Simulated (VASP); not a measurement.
OSZICAR of a VASP run on Y:

OSZICAR:
```
       N       E                     dE             d eps       ncg     rms          rms(c)
DAV:   1     0.476220223897E+03    0.47622E+03   -0.42777E+04  2276   0.100E+03
DAV:   2     0.669149127798E+01   -0.46953E+03   -0.45556E+03  1922   0.283E+02
DAV:   3    -0.573343775238E+02   -0.64026E+02   -0.62356E+02  2792   0.550E+01
DAV:   4    -0.684635281618E+02   -0.11129E+02   -0.10965E+02  2848   0.235E+01
DAV:   5    -0.698388515686E+02   -0.13753E+01   -0.13699E+01  2632   0.679E+00    0.758E+01
DAV:   6    -0.648947219141E+02    0.49441E+01   -0.56927E+01  2296   0.170E+01    0.349E+01
DAV:   7    -0.653826794135E+02   -0.48796E+00   -0.65812E+01  2448   0.133E+01    0.386E+01
DAV:   8    -0.617551823422E+02    0.36275E+01   -0.16803E+01  2440   0.818E+00    0.858E+00
DAV:   9    -0.617214421048E+02    0.33740E-01   -0.47631E+00  2456   0.450E+00    0.479E+00
DAV:  10    -0.617524580173E+02   -0.31016E-01   -0.44622E-01  2272   0.149E+00    0.453E+00
DAV:  11    -0.617277479920E+02    0.24710E-01   -0.33711E-01  2192   0.185E+00    0.114E+00
DAV:  12    -0.617266192484E+02    0.11287E-02   -0.46718E-02  2328   0.495E-01    0.335E-01
DAV:  13    -0.617286719589E+02   -0.20527E-02   -0.45912E-03  2472   0.156E-01    0.254E-01
DAV:  14    -0.617313727881E+02   -0.27008E-02   -0.30762E-03  2320   0.137E-01    0.140E-01
DAV:  15    -0.617337559723E+02   -0.23832E-02   -0.12435E-03  2248   0.699E-02    0.635E-02
DAV:  16    -0.617361091054E+02   -0.23531E-02   -0.13270E-03  2256   0.558E-02    0.435E-02
DAV:  17    -0.617371924069E+02   -0.10833E-02   -0.63401E-04  2080   0.379E-02    0.328E-02
DAV:  18    -0.617376691882E+02   -0.47678E-03   -0.35957E-04  1920   0.302E-02    0.133E-02
DAV:  19    -0.617377607335E+02   -0.91545E-04   -0.83698E-05  1672   0.179E-02    0.541E-03
DAV:  20    -0.617377768014E+02   -0.16068E-04   -0.16736E-05  1664   0.691E-03    0.384E-03
DAV:  21    -0.617377851668E+02   -0.83654E-05   -0.59214E-06  1480   0.495E-03    0.229E-03
DAV:  22    -0.617377910554E+02   -0.58886E-05   -0.57448E-06  1432   0.474E-03    0.147E-03
DAV:  23    -0.617377924081E+02   -0.13528E-05   -0.17934E-06  1312   0.111E-03    0.692E-04
DAV:  24    -0.617377942519E+02   -0.18437E-05   -0.16163E-06  1280   0.127E-03    0.451E-04
DAV:  25    -0.617377948885E+02   -0.63664E-06   -0.12292E-06  1224   0.591E-04
   1 F= -.61737795E+02 E0= -.61356470E+02  d E =-.762649E+00
```

Question: Which electronic solver shows in the log?

Answer: It is blocked Davidson (ALGO = Normal, or the opening steps of other solvers). The INCAR had ALGO = Normal.

Question: Can the final energy be trusted as converged?

Answer: Self-consistency was reached. It stopped with EDIFF = 1E-6, NELM = 100 (PBEsol GGA, plane waves, VASP's PBE PAW potentials (set 64)).  This says nothing of convergence with cutoff, k-mesh or vacuum. The vacuum is only 8 Å, and VASP warned that the cell may have no field-free region. Values per volume refer to the whole cell, vacuum included.

The cell is an unrelaxed ten-atom slab of yttrium with vacuum, built from a database entry.
